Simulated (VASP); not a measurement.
Method: PBEsol GGA with spin-orbit coupling, VASP's PBE PAW potentials (set 64) (plane waves; VASP).

A VASP calculation is set up with these files.

File KPOINTS:
```
Automatic mesh
0
Gamma
6 6 6
0 0 0
```

### KPOINTS_OPT
```
k-points along high-symmetry lines
8
Line-mode
Reciprocal
  0.000000   0.000000   0.000000 ! GAMMA
  0.000000   0.500000   0.000000 ! X

  0.000000   0.500000   0.000000 ! X
  0.500000   0.500000   0.000000 ! M

  0.500000   0.500000   0.000000 ! M
  0.000000   0.000000   0.000000 ! GAMMA

  0.000000   0.000000   0.000000 ! GAMMA
  0.500000   0.500000   0.500000 ! R

  0.500000   0.500000   0.500000 ! R
  0.000000   0.500000   0.000000 ! X

  0.500000   0.500000   0.500000 ! R
  0.500000   0.500000   0.000000 ! M
```

POSCAR:
```
CsAu
1.0
  4.1710084231   0.0000000000   0.0000000000
  0.0000000000   4.1710084231   0.0000000000
  0.0000000000   0.0000000000   4.1710084231
Cs Au
1 1
Cartesian
  0.0000000000   0.0000000000   0.0000000000
  2.0855042115   2.0855042115   2.0855042115
```

### INCAR
```
SYSTEM = CsAu
PREC = Accurate
ENCUT = 400
EDIFF = 1E-6
NELM = 100
ALGO = Normal
LREAL = .FALSE.
LASPH = .TRUE.
ISMEAR = 0
SIGMA = 0.05
GGA = PS
LMAXMIX = 6
LWAVE = .FALSE.
LCHARG = .FALSE.
LSORBIT = .TRUE.
MAGMOM = 0 0 0 0 0 0
GGA_COMPAT = .FALSE.
```

POTCAR, in this order: Cs_sv Au (PBE.64 set). Program: vasp_ncl.

The run wrote:

**OSZICAR**
```
       N       E                     dE             d eps       ncg     rms          rms(c)
DAV:   1     0.102820070226E+03    0.10282E+03   -0.76443E+03  1120   0.102E+03
DAV:   2     0.109727217454E+01   -0.10172E+03   -0.97010E+02  1404   0.209E+02
DAV:   3    -0.563221908762E+01   -0.67295E+01   -0.66901E+01  1288   0.547E+01
DAV:   4    -0.570543260708E+01   -0.73214E-01   -0.73165E-01  1228   0.634E+00
DAV:   5    -0.570610319350E+01   -0.67059E-03   -0.67053E-03  1304   0.623E-01    0.290E+00
DAV:   6    -0.559046236257E+01    0.11564E+00   -0.36432E-01  1176   0.458E+00    0.138E+00
DAV:   7    -0.556951634290E+01    0.20946E-01   -0.20210E-02  1208   0.987E-01    0.868E-01
DAV:   8    -0.556372622959E+01    0.57901E-02   -0.11383E-02  1240   0.726E-01    0.502E-01
DAV:   9    -0.556360510590E+01    0.12112E-03   -0.16259E-03  1236   0.290E-01    0.122E-01
DAV:  10    -0.556366475847E+01   -0.59653E-04   -0.48050E-04  1256   0.146E-01    0.181E-02
DAV:  11    -0.556365988313E+01    0.48753E-05   -0.25972E-05  1212   0.387E-02    0.945E-03
DAV:  12    -0.556366194492E+01   -0.20618E-05   -0.76421E-06  1220   0.177E-02    0.566E-03
DAV:  13    -0.556366251225E+01   -0.56732E-06   -0.14096E-06  1024   0.100E-02
   1 F= -.55636625E+01 E0= -.55636625E+01  d E =-.120771E-15  mag=     0.0000     0.0000     0.0000
       N       E                     dE             ncg
       N       E                     dE             ncg
       N       E                     dE             ncg
```

OUTCAR:
```
------------------------ aborting loop because EDIFF is reached ----------------------------------------
  FORCE on cell =-STRESS in cart. coord.  units (eV):
  Direction    XX          YY          ZZ          XY          YZ          ZX
  --------------------------------------------------------------------------------------
  Total       -0.0527566     -0.0527566     -0.0527566      0.0000000      0.0000000     -0.0000000
  in kB       -1.1648334     -1.1648334     -1.1648334      0.0000000      0.0000000     -0.0000000
  external PRESSURE =      -1.1648334 kB  Pullay stress =       0.0000000 kB
  volume of cell :       72.56
      direct lattice vectors                 reciprocal lattice vectors
     4.171008423  0.000000000  0.000000000     0.239750175  0.000000000  0.000000000
     0.000000000  4.171008423  0.000000000     0.000000000  0.239750175  0.000000000
     0.000000000  0.000000000  4.171008423     0.000000000  0.000000000  0.239750175
 POSITION                                       TOTAL-FORCE (eV/Angst)
 -----------------------------------------------------------------------------------
      0.00000      0.00000      0.00000         0.000000      0.000000      0.000000
      2.08550      2.08550      2.08550         0.000000      0.000000      0.000000
 -----------------------------------------------------------------------------------
    total drift:                                0.000000      0.000000      0.000000
  FREE ENERGIE OF THE ION-ELECTRON SYSTEM (eV)
  ---------------------------------------------------
  free  energy   TOTEN  =        -5.5636625122 eV

  energy  without entropy=       -5.5636625122  energy(sigma->0) =       -5.56366251

 Ion:    1  E_soc:     -0.3398594

 Ion:    2  E_soc:     -0.3699994
```
(Selected blocks of OUTCAR.)

The structure comes from a computed database's CsAu entry (Pm-3m); how it stands against other phases isn't given here. It was relaxed first, which changed the volume by -8 %.
